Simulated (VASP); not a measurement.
Computed with modified Becke-Johnson potential (mBJ), VASP's PBE PAW potentials (set 64) (plane waves; VASP).

A VASP calculation is set up with these files.

### POSCAR
```
SiC
1.0
  4.3600000000   0.0000000000   0.0000000000
  0.0000000000   3.0829860000   0.0000000000
  0.0000000000   0.0000000000   3.0812961073
Si C
2 2
direct
  0.9999633522   0.0000000000   0.0000000000
  0.4999633522   0.5000000000   0.5000000000
  0.2500366478   0.0000000000   0.5000000000
  0.7500366478   0.5000000000   0.0000000000
```

**INCAR**
```
EDIFF=1E-6   # SCF stop (eV)
LWAVE=.FALSE.
ISIF=0
METAGGA=MBJ
SYSTEM=SiC
PREC=Accurate
LREAL=.FALSE.
LCHARG=.FALSE.
ENCUT=520
NELM=200   # most electronic steps
ISMEAR=0   # Gaussian
LORBIT=11   # lm-projected
SIGMA=0.05   # width (eV)
ALGO=Normal   # blocked Davidson
LMIXTAU=.TRUE.
LASPH=.TRUE.   # aspherical one-centre terms
```

File KPOINTS:
```
K-points
0
gamma
  5 7 7
0 0 0
```

KPOINTS_OPT:
```
k-points along high-symmetry lines
15
Line-mode
Reciprocal
  0.000000   0.000000   0.000000 ! GAMMA
  0.500000   0.500000   0.000000 ! S

  0.000000   0.000000   0.000000 ! GAMMA
  0.000000   0.000000   0.500000 ! Z

  0.000000   0.000000   0.000000 ! GAMMA
  0.500000   0.000000   0.000000 ! X

  0.000000   0.000000   0.000000 ! GAMMA
  0.000000   0.500000   0.000000 ! Y

  0.000000   0.000000   0.000000 ! GAMMA
  0.500000   0.000000   0.500000 ! U

  0.000000   0.000000   0.000000 ! GAMMA
  0.000000   0.500000   0.500000 ! T

  0.500000   0.500000   0.000000 ! S
  0.500000   0.500000   0.500000 ! R

  0.000000   0.000000   0.500000 ! Z
  0.500000   0.500000   0.500000 ! R
```

POTCAR, in this order: Si C (PBE.64 set). Program: vasp_std. Read from the step before: WAVECAR.

The resulting files:

**OSZICAR**
```
       N       E                     dE             d eps       ncg     rms          rms(c)
DAV:   1     0.443852771374E+02    0.44385E+02   -0.38391E+00  1152   0.205E+01    0.408E+00
DAV:   2     0.443423279899E+02   -0.42949E-01   -0.16750E+00  1152   0.144E+01    0.314E+00
DAV:   3     0.448149534931E+02    0.47263E+00   -0.28659E-02  1440   0.162E+00    0.193E+00
DAV:   4     0.457354032909E+02    0.92045E+00   -0.37099E-01  1364   0.523E+00    0.119E+00
DAV:   5     0.457678290282E+02    0.32426E-01   -0.45691E-02  1276   0.161E+00    0.976E-01
DAV:   6     0.458866925418E+02    0.11886E+00   -0.60933E-03  1260   0.779E-01    0.663E-01
DAV:   7     0.460506071882E+02    0.16391E+00   -0.10005E-02  1236   0.886E-01    0.105E-01
DAV:   8     0.460809374177E+02    0.30330E-01   -0.10551E-03  1420   0.261E-01    0.551E-02
DAV:   9     0.460725380894E+02   -0.83993E-02   -0.20690E-04  1316   0.127E-01    0.700E-02
DAV:  10     0.461054210262E+02    0.32883E-01   -0.20935E-04  1184   0.161E-01    0.805E-02
DAV:  11     0.461245049059E+02    0.19084E-01   -0.27717E-04  1272   0.168E-01    0.428E-02
DAV:  12     0.461219621072E+02   -0.25428E-02   -0.12986E-05  1384   0.304E-02    0.295E-02
DAV:  13     0.461177773577E+02   -0.41847E-02   -0.79777E-06  1316   0.363E-02    0.232E-02
DAV:  14     0.461194189692E+02    0.16416E-02   -0.19736E-05  1240   0.433E-02    0.174E-02
DAV:  15     0.461163865701E+02   -0.30324E-02   -0.24513E-06   936   0.163E-02    0.759E-03
DAV:  16     0.461163591320E+02   -0.27438E-04   -0.46567E-07   636   0.719E-03    0.652E-03
DAV:  17     0.461146405631E+02   -0.17186E-02   -0.39021E-07   628   0.577E-03    0.261E-03
DAV:  18     0.461143322730E+02   -0.30829E-03   -0.36915E-07   624   0.601E-03    0.179E-03
DAV:  19     0.461138488816E+02   -0.48339E-03   -0.81695E-08   628   0.271E-03    0.798E-04
DAV:  20     0.461134597171E+02   -0.38916E-03   -0.23526E-08   628   0.153E-03    0.181E-04
DAV:  21     0.461133897758E+02   -0.69941E-04   -0.72253E-09   628   0.983E-04    0.142E-04
DAV:  22     0.461133208701E+02   -0.68906E-04   -0.12151E-09   628   0.379E-04    0.564E-05
DAV:  23     0.461133151046E+02   -0.57655E-05   -0.33641E-10   636   0.201E-04    0.476E-05
DAV:  24     0.461133125638E+02   -0.25408E-05   -0.16157E-10   628   0.136E-04    0.587E-05
DAV:  25     0.461133404521E+02    0.27888E-04   -0.41240E-11   628   0.526E-05    0.107E-05
DAV:  26     0.461133431603E+02    0.27082E-05   -0.37846E-11   624   0.633E-05    0.106E-05
DAV:  27     0.461133478605E+02    0.47001E-05   -0.40466E-12   624   0.231E-05    0.444E-06
DAV:  28     0.461133481002E+02    0.23971E-06   -0.17393E-12   628   0.161E-05
   1 F= 0.46113348E+02 E0= 0.46113348E+02  d E =-.246426E-14
       N       E                     dE             ncg
       N       E                     dE             ncg
       N       E                     dE             ncg
```

### OUTCAR
```
------------------------ aborting loop because EDIFF is reached ----------------------------------------
  volume of cell :       41.42
      direct lattice vectors                 reciprocal lattice vectors
     4.360000000  0.000000000  0.000000000     0.229357798  0.000000000  0.000000000
     0.000000000  3.082986000  0.000000000     0.000000000  0.324360863  0.000000000
     0.000000000  0.000000000  3.081296107     0.000000000  0.000000000  0.324538754
  FREE ENERGIE OF THE ION-ELECTRON SYSTEM (eV)
  ---------------------------------------------------
  free  energy   TOTEN  =        46.1133481002 eV

  energy  without entropy=       46.1133481002  energy(sigma->0) =       46.11334810

     CMBJ =    1.0000

     CMBJA=   -0.0120

     CMBJB=    1.0230

     CMBJE=    0.5000

    CMBJ =    1.2086

 total charge

# of ion       s       p       d       tot
------------------------------------------
    1        0.623   0.928   0.000   1.552
    2        0.623   0.928   0.000   1.552
    3        0.861   1.724   0.000   2.585
    4        0.861   1.724   0.000   2.585
--------------------------------------------------
tot          2.968   5.304   0.000   8.273
```
(Selected blocks of OUTCAR.)

### OUTCAR
```
 val. band max:        7.8745864941   @ k =   0.0000   0.0000   0.0000

 cond. band min:      10.2181141732   @ k =   0.0000   0.0000   0.0000


 Fermi energy:         8.1249691667

 k-point     1 :       0.0000    0.0000    0.0000
  band No.  band energies     occupation
      1      -7.6680      2.00000
      2      -2.9556      2.00000
      3       0.2286      2.00000
      4       4.6885      2.00000
      5       4.6985      2.00000
      6       7.8684      2.00000
      7       7.8698      2.00000
      8       7.8746      2.00000
      9      10.2181      0.00000
     10      12.9968      0.00000
     11      14.8679      0.00000
     12      15.8647      0.00000

 k-point     2 :       0.2000    0.0000    0.0000
  band No.  band energies     occupation
      1      -7.4131      2.00000
      2      -3.9607      2.00000
      3       1.4306      2.00000
      4       4.9027      2.00000
      5       4.9125      2.00000
      6       7.1191      2.00000
      7       7.4056      2.00000
      8       7.4127      2.00000
      9      10.6787      0.00000
     10      13.3194      0.00000
     11      15.0630      0.00000
     12      15.6951      0.00000

 k-point     3 :       0.4000    0.0000    0.0000
  band No.  band energies     occupation
      1      -6.6609      2.00000
      2      -5.4593      2.00000
      3       3.4673      2.00000
      4       5.4589      2.00000
      5       5.5194      2.00000
      6       5.5287      2.00000
      7       6.4399      2.00000
      8       6.4483      2.00000
      9      11.9655      0.00000
     10      13.6461      0.00000
     11      14.3230      0.00000
     12      15.8185      0.00000

 k-point     4 :       0.0000    0.1429    0.0000
  band No.  band energies     occupation
      1      -7.4083      2.00000
      2      -2.9084      2.00000
      3       0.4229      2.00000
      4       3.5629      2.00000
      5       4.8951      2.00000
      6       6.7474      2.00000
...
```

mBJ is a potential without an energy functional, so only the levels count.

The compound is SiC in the zinc blende structure. This cell is a film held at an in-plane strain of +0 % and +0 %. The gap is indirect, though the log lists both band edges at Γ: this four-atom cell folds an X point of the primitive cell's zone onto Γ. The other X points fall on T (0, 1/2, 1/2), which the 5 × 7 × 7 mesh misses and where the lowest empty level lies marginally lower.
